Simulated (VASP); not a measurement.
Input:

```
CsPbBr3
1.0
    6.06221     0.00000     0.00000
    0.00000     6.06221     0.00000
    0.00000     0.00000     6.06221
Cs Pb Br
1 1 3
Direct
  0.00000   0.00000   0.00000
  0.50000   0.50000   0.50000
  0.50000   0.00000   0.50000
  0.00000   0.50000   0.50000
  0.50000   0.50000   0.00000
```

Method: PBE GGA, VASP's PBE PAW potentials (set 64) (plane waves; VASP). Run with 520 eV cut-off, 4×4×4 Γ-centred mesh, Gaussian smearing of 0.050 eV, potentials Cs_sv Pb_d Br.

Question: The job: CsPbBr3 (cubic perovskite), 5 atoms, PBE, static run, 520 eV, 4×4×4 Γ-centred mesh. Roughly how much core time does it take on a busy server core?

Answer: About 40 core-seconds (one run on a shared machine, a rough figure). It had 10 irreducible k-points, 26 bands, up to 6031 plane waves and 15 electronic steps.

The compound is CsPbBr3 in the cubic perovskite structure, the ideal cubic form; the compound distorts at low or room temperature. This cell is one point of a volume scan, at 1.03 of the reference volume.
